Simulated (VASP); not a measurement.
# H3CSNO in VASP: single point with PBE+D3(BJ)

Aim: the single point of H3CSNO with PBE+D3(BJ).

Everything below comes from runs of VASP 6.6.1. Logs are shortened: lines on timing, memory, paths and dates and some standing lists are left out, and cuts for length are marked.

### 1 The cell of the first run

The cell holds a disordered packing, 28 atoms: a = 7.873 Å, b = 7.873 Å, c = 7.873 Å, α = 90.00°, β = 90.00°, γ = 90.00°.

### 2 Single point, PBE+D3(BJ)

Input file INCAR:

```
SYSTEM = H3CSNO
ALGO = Normal
EDIFF = 1E-6
ENCUT = 1000
GGA = PE
GGA_COMPAT = .False.
ISIF = 2
ISMEAR = -1
IVDW = 12
LASPH = .True.
LCHARG = .False.
LREAL = Auto
LWAVE = .False.
NBANDS = 68
NELM = 120
PREC = Accurate
SIGMA = 0.05
```

Input file KPOINTS:

```
k-points
0
Gamma
  1 1 1
  0 0 0
```

Input file POSCAR:

```
H3CSNO
1.0
    7.8729940000      0.0000000000      0.0000000000
    0.0000000000      7.8729940000      0.0000000000
    0.0000000000      0.0000000000      7.8729940000
N H O C S
4 12 4 4 4
Direct
    1.0455488725      0.7512516839      0.8877181921
    0.8040397338      0.5181256330      0.6582248126
    0.9799321580      0.5087645183      0.2709261559
    0.3336595963     -0.0170837168      0.7208820431
    1.0574376152      0.7090314053      0.7657950711
    1.1502358569      0.8255182209      0.8827899526
    1.0799068309      0.6481143006      0.9598000456
    0.7251624985      0.4249463419      0.6281600113
    0.9225334098      0.4690210611      0.6830819381
    0.7677257216      0.6032647808      0.7501720438
    0.9120291467      0.5577166704      0.3668617047
    1.0785985611      0.4418649373      0.3214279091
    1.0304720161      0.6129815417      0.2210340818
    0.3946910159     -0.0991236625      0.6452310265
    0.2205260159      0.0183665833      0.6742161876
    0.4165759557      0.0815064764      0.7328469957
    0.4867398603      0.6186083719      0.5240191978
    0.3268007063      0.8131214123      0.1999620475
    0.6913126061      1.0409762792      0.4205134667
    0.9974858358      0.2304460031      0.9127277374
    0.4508450025      0.4838819895      0.4707611869
    0.4572339316      0.7539952399      0.1476947652
    0.8273218549      0.9774426349      0.4282614721
    0.8560656848      0.2102884875      0.9568532632
    0.3953642032      0.3029343094      0.4157122437
    0.6254926652      0.6854063397      0.0618189217
    1.0194723888      0.9256834185      0.4322370879
    0.6637373279      0.1910200871      1.0093491752
```

Potentials or basis: VASP PAW PBE potentials, release 64 (N_h, H_h, O_h, C_h, S).

Run with:

```console
cat potpaw_PBE.64/N_h/POTCAR potpaw_PBE.64/H_h/POTCAR potpaw_PBE.64/O_h/POTCAR potpaw_PBE.64/C_h/POTCAR potpaw_PBE.64/S/POTCAR > POTCAR
mpirun -np 1 vasp_gam > vasp.out
```

OUTCAR:

```text
SYSTEM = H3CSNO
   EDIFF = 1E-6
   ENCUT = 1000
   GGA = PE
   ISIF = 2
   ISMEAR = -1
   IVDW = 12
   LASPH = .True.
   LREAL = Auto
   NELM = 120
   PREC = Accurate
 IVDW          = 12

 ion  position               nearest neighbor table
   1  0.046  0.751  0.888-   6 1.01   5 1.02   7 1.03
   2  0.804  0.518  0.658-   8 0.99  10 1.03   9 1.03
   3  0.980  0.509  0.271-  13 0.99  11 1.00  12 1.02
   4  0.334  0.983  0.721-  14 1.00  15 1.00  16 1.02
   5  0.057  0.709  0.766-   1 1.02
   6  0.150  0.826  0.883-   1 1.01
   7  0.080  0.648  0.960-   1 1.03
   8  0.725  0.425  0.628-   2 0.99
   9  0.923  0.469  0.683-   2 1.03
  10  0.768  0.603  0.750-   2 1.03
[... 8 lines left out ...]
  19  0.691  0.041  0.421-  23 1.18
  20  0.997  0.230  0.913-  24 1.18
  21  0.451  0.484  0.471-  17 1.18  25 1.55
  22  0.457  0.754  0.148-  18 1.20  26 1.58
  23  0.827  0.977  0.428-  19 1.18  27 1.57
  24  0.856  0.210  0.957-  20 1.18  28 1.58
  25  0.395  0.303  0.416-  21 1.55
  26  0.625  0.685  0.062-  22 1.58
  27  0.019  0.926  0.432-  23 1.57
  28  0.664  0.191  0.009-  24 1.58

  LATTYP: Found a simple cubic cell.
 ALAT       =     7.8729940000

  Lattice vectors:

 A1 = (   7.8729940000,   0.0000000000,   0.0000000000)
 A2 = (   0.0000000000,   7.8729940000,   0.0000000000)
 A3 = (   0.0000000000,   0.0000000000,   7.8729940000)

Analysis of symmetry for initial positions (statically):
=====================================================================
 Subroutine PRICEL returns:
 Original cell was already a primitive cell.

 Routine SETGRP: Setting up the symmetry group for a
 simple cubic supercell.

 Subroutine GETGRP returns: Found  1 space group operations
 (whereof  1 operations were pure point group operations)
 out of a pool of 48 trial point group operations.

The static configuration has the point symmetry C_1 .

Analysis of symmetry for dynamics (positions and initial velocities):
=====================================================================
 Subroutine PRICEL returns:
 Original cell was already a primitive cell.

 Routine SETGRP: Setting up the symmetry group for a
 simple cubic supercell.

 Subroutine GETGRP returns: Found  1 space group operations
 (whereof  1 operations were pure point group operations)
 out of a pool of 48 trial point group operations.

The dynamic configuration has the point symmetry C_1 .

 Subroutine INISYM returns: Found  1 space group operations
 (whereof  1 operations are pure point group operations),
 and found     1 'primitive' translations

----------------------------------------------------------------------------------------

                                     Primitive cell

  volume of cell :     487.9999

  direct lattice vectors                    reciprocal lattice vectors
     7.872994000  0.000000000  0.000000000     0.127016482  0.000000000  0.000000000
     0.000000000  7.872994000  0.000000000     0.000000000  0.127016482  0.000000000
     0.000000000  0.000000000  7.872994000     0.000000000  0.000000000  0.127016482

  length of vectors
     7.872994000  7.872994000  7.872994000     0.127016482  0.127016482  0.127016482

  position of ions in fractional coordinates (direct lattice)
     0.045548872  0.751251684  0.887718192
     0.804039734  0.518125633  0.658224813
     0.979932158  0.508764518  0.270926156
     0.333659596  0.982916283  0.720882043
     0.057437615  0.709031405  0.765795071
     0.150235857  0.825518221  0.882789953
[... 20 lines left out ...]
     0.019472389  0.925683419  0.432237088
     0.663737328  0.191020087  0.009349175

  ion indices of the primitive-cell ions
   primitive index   ion index
                 1           1
                 2           2
                 3           3
                 4           4
                 5           5
                 6           6
[... 20 lines left out ...]
                27          27
                28          28

----------------------------------------------------------------------------------------

 KPOINTS: k-points

Automatic generation of k-mesh.
 Grid dimensions read from file:
 generate k-points for:    1    1    1

 Generating k-lattice:

  Cartesian coordinates                     Fractional coordinates (reciprocal lattice)
     0.127016482  0.000000000  0.000000000     1.000000000  0.000000000  0.000000000
     0.000000000  0.127016482  0.000000000     0.000000000  1.000000000  0.000000000
     0.000000000  0.000000000  0.127016482     0.000000000  0.000000000  1.000000000

  Length of vectors
     0.127016482  0.127016482  0.127016482

  Shift w.r.t. Gamma in fractional coordinates (k-lattice)
     0.000000000  0.000000000  0.000000000

 Subroutine IBZKPT returns following result:
 ===========================================

 Found      1 irreducible k-points:

 Following reciprocal coordinates:
            Coordinates               Weight
  0.000000  0.000000  0.000000      1.000000
   k-points           NKPTS =      1   k-points in BZ     NKDIM =      1   number of bands    NBANDS=     68
   number of dos      NEDOS =    301   number of ions     NIONS =     28
   total plane-waves  NPLWV = 592704
   dimension x,y,z NGX =    84 NGY =   84 NGZ =   84
   dimension x,y,z NGXF=   168 NGYF=  168 NGZF=  168
   ions per type =               4  12   4   4   4
   NGX,Y,Z   is equivalent  to a cutoff of  17.74, 17.74, 17.74 a.u.
   NGXF,Y,Z  is equivalent  to a cutoff of  35.47, 35.47, 35.47 a.u.
 SYSTEM =  H3CSNO
   PREC   = accura    normal or accurate (medium, high low for compatibility)
   ISTART =      0    job   : 0-new  1-cont  2-samecut
   ICHARG =      2    charge: 1-file 2-atom 10-const
   ISPIN  =      1    spin polarized calculation?
   LNONCOLLINEAR =      F non collinear calculations
   LSORBIT =      F    spin-orbit coupling
   LASPH  =      T    aspherical Exc in radial PAW
   ENCUT  = 1000.0 eV  73.50 Ry    8.57 a.u.  20.30 20.30 20.30*2*pi/ulx,y,z
   NELM   =    120;   NELMIN=  2; NELMDL= -5     # of ELM steps
   EDIFF  = 0.1E-05   stopping-criterion for ELM
   LREAL  =      T    real-space projection
   EDIFFG = 0.1E-04   stopping-criterion for IOM
   NSW    =      0    number of steps for IOM
   IBRION =     -1    ionic relax: 0-MD 1-quasi-New 2-CG
   NFREE  =      0    steps in history (QN), initial steepest desc. (CG)
   ISIF   =      2    stress and relaxation
   ISYM   =      2    0-nonsym 1-usesym 2-fastsym
   POTIM  = 0.5000    time-step for ionic-motion
   TEBEG  =    0.0;   TEEND  =   0.0 temperature during run
   PSTRESS=    0.0 pullay stress
   NELECT =      96.0000    total number of electrons
   NUPDOWN=      -1.0000    fix difference up-down
   EMIN   =  10.00;   EMAX   =-10.00  energy-range for DOS
   EFERMI =   0.00;   METHOD = LEGACY
   ISMEAR =    -1;   SIGMA  =   0.05  broadening in eV -4-tet -1-fermi 0-gaus
   EFERMI_NEDOS =   21; number of points for ismear=-14 and -15
   IALGO  =     38    algorithm
   IMIX   =      4    mixing-type and parameters
     AMIX     =   0.40;   BMIX     =  1.00
     AMIX_MAG =   1.60;   BMIX_MAG =  1.00
  volume/ion in A,a.u.               =      17.43       117.61
  Fermi-wavevector in a.u.,A,eV,Ry     =   0.952121  1.799247 12.334140  0.906534
  Thomas-Fermi vector in A             =   2.080654
   LORBIT       =      0    0 simple, 1 ext, 2 COOP (PROOUT), +10 PAW based schemes
   GGA     = PE    functional components
   LHFCALC =     F    Hartree Fock is set to
   AEXX    =    0.0000 exact exchange contribution
   IVDW    =    12    specifies the selected vdW correction
   LEPSILON=     F    determine dielectric tensor
   LRPA    =     F    only Hartree local field effects (RPA)
 non-spin polarized calculation
  energy-cutoff  :     1000.00
  volume of cell :      488.00
 maximum number of plane-waves:     17517
 NGX is ok and might be reduce to    84
   NGX = 41   NGY = 41   NGZ = 41

 number of electron      96.0000000 magnetization

 Free energy of the ion-electron system (eV)
  ---------------------------------------------------
  ext. energy  EPLUGINS =         0.00000000
  ---------------------------------------------------
  free energy    TOTEN  =      -157.89155142 eV

  energy without entropy =     -157.89155142  energy(sigma->0) =     -157.89155142

 E-fermi :  -0.6478     XC(G=0):  -6.4310

 val. band max:       -1.9184286064   @ k =   0.0000   0.0000   0.0000
 cond. band min:       1.5194855707   @ k =   0.0000   0.0000   0.0000
 fundamental gap:      3.4379141770
 Fermi energy:        -0.6478112706

 k-point     1 :       0.0000    0.0000    0.0000
  band No.  band energies     occupation
      1     -24.5461      2.00000
      2     -24.3167      2.00000
      3     -24.1447      2.00000
      4     -23.9392      2.00000
      5     -17.4072      2.00000
      6     -17.2672      2.00000
[... 52 lines left out ...]
     59       4.0125      0.00000
     60       4.2538      0.00000
 [bands above 60 left out]

------------------------ aborting loop because EDIFF is reached ----------------------------------------

 Edisp (eV)   -1.52308

 E8    (eV) :    -0.4035

  FORCE on cell =-STRESS in cart. coord.  units (eV):
  Direction    XX          YY          ZZ          XY          YZ          ZX
  --------------------------------------------------------------------------------------
  -------------------------------------------------------------------------------------
  Total      -5.58565     1.31674     1.08765     2.82281    -0.88500     2.48004
  in kB     -18.33852     4.32305     3.57093     9.26771    -2.90559     8.14236
  external pressure =       -3.48 kB  Pullay stress =        0.00 kB

 VOLUME and BASIS-vectors are now :
 -----------------------------------------------------------------------------
  energy-cutoff  :     1000.00
  volume of cell :      488.00
      direct lattice vectors                 reciprocal lattice vectors
     7.872994000  0.000000000  0.000000000     0.127016482  0.000000000  0.000000000
     0.000000000  7.872994000  0.000000000     0.000000000  0.127016482  0.000000000
     0.000000000  0.000000000  7.872994000     0.000000000  0.000000000  0.127016482

 POSITION                                       TOTAL-FORCE (eV/Angst)
 -----------------------------------------------------------------------------------
      0.35861      5.91460      6.98900         0.005359     -0.453633     -0.348356
      6.33020      4.07920      5.18220         1.795107      1.083047     -0.059735
      7.71500      4.00550      2.13300        -0.113786     -0.938745     -0.366220
      2.62690      7.73849      5.67550         0.742803      0.023301      1.132714
      0.45221      5.58220      6.02910        -0.600536     -0.442243     -0.328463
      1.18281      6.49930      6.95020         0.635311      0.797047      0.689454
[... 20 lines left out ...]
      0.15331      7.28790      3.40300        -0.555142     -0.225996     -0.055427
      5.22560      1.50390      0.07361         0.909610     -0.031658     -0.210712
 -----------------------------------------------------------------------------------
    total drift:                                0.012226     -0.011233     -0.000720

  FREE ENERGIE OF THE ION-ELECTRON SYSTEM (eV)
  ---------------------------------------------------
  free  energy   TOTEN  =      -159.4146324998 eV

  energy  without entropy=     -159.4146324998  energy(sigma->0) =     -159.41463250
```

It took 1.7 min on 1 thread of AMD EPYC 9R45 (Zen 5), shared host; peak memory 1.1 GiB.

Results:

```yaml
Free_energy: -159.4146 eV
Pressure: -0.3 GPa
Largest_force: 2.504 eV/Å
Dispersion_energy_per_atom: -0.054 eV
```

Forces in eV/Å, atoms in the order of the input:
```
N    0.005 -0.454 -0.348
N    1.795  1.083 -0.060
N   -0.114 -0.939 -0.366
N    0.743  0.023  1.133
H   -0.601 -0.442 -0.328
H    0.635  0.797  0.689
H   -0.070  0.085 -0.034
H   -0.863 -0.690  0.204
H   -0.600  0.173  0.160
H   -0.063 -0.690 -0.330
H   -0.613 -0.084  1.013
H   -0.003 -0.039  0.122
H    0.710  0.963 -0.765
H   -0.006 -0.666 -0.644
H   -0.283  0.363 -0.404
H   -0.383  0.281  0.076
O   -0.170 -0.352 -0.438
O    2.187 -1.081 -0.567
O    0.951 -1.132  0.194
O   -0.746 -0.246  0.303
C   -0.207  0.739  0.619
C   -1.087  0.789 -0.318
C   -0.423  1.320 -0.133
C   -0.085  0.257 -0.140
S   -0.001 -0.183 -0.269
S   -1.062  0.381  0.898
S   -0.555 -0.226 -0.055
S    0.910 -0.032 -0.211
```

Levels at points of the mesh, in eV from the Fermi level:
| k point | band 46 | band 47 | band 48 | band 49 | band 50 | band 51 |
| --- | --- | --- | --- | --- | --- | --- |
| (0.00, 0.00, 0.00) | -1.56 | -1.42 | -1.27 | 2.17 | 2.30 | 2.39 |

Caveat: the k points lie up to 0.80 Å⁻¹ apart.
